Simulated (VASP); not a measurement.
Input:

```
Be2C
1.0
    0.00000     2.21340     2.21340
    2.21340     0.00000     2.21340
    2.21340     2.21340     0.00000
Be C
2 1
Direct
  0.25000   0.25000   0.25000
  0.75000   0.75000   0.75000
  0.00000   0.00000   0.00000
```

These are PBE GGA, VASP's PBE PAW potentials (set 64) (plane waves; VASP) values and carry that method's errors. Settings: 520 eV cut-off, 7×7×7 Γ-centred mesh, Gaussian smearing of 0.050 eV, potentials Be C.

Problem. Give the stress tensor in GPa (positive for a compressed cell).

Solution. 
```
-11.76    0.00    0.00
  0.00  -11.76    0.00
  0.00    0.00  -11.76
```
The pressure is its mean diagonal, -11.76 GPa.

The compound is Be2C in the antifluorite structure. The cell was not relaxed at this level.
